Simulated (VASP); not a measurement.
Here is the system:

```yaml
crystal:
  lattice:
    - [0.00000, 2.73421, 2.78889]
    - [2.73421, 0.00000, 2.78889]
    - [2.73421, 2.73421, 0.00000]
  atoms:
    - { symbol: Si, position: [0.00000, 0.00000, 0.00000] }
    - { symbol: Si, position: [0.25000, 0.25000, 0.25000] }
```

These are PBE GGA, VASP's PBE PAW potentials (set 64) (plane waves; VASP 6.6.1) values and carry that method's errors. Run with 480 eV cut-off, 8×8×8 Γ-centred mesh, Gaussian smearing of 0.050 eV, potentials Si.

Q: Give the stress tensor in GPa (positive for a compressed cell).

A: 
```
-1.03   0.00   0.00
 0.00  -1.03   0.00
 0.00   0.00  -3.00
```
The pressure is its mean diagonal, -1.69 GPa.

The compound is Si in the diamond structure. This cell was strained or had an atom moved on purpose.
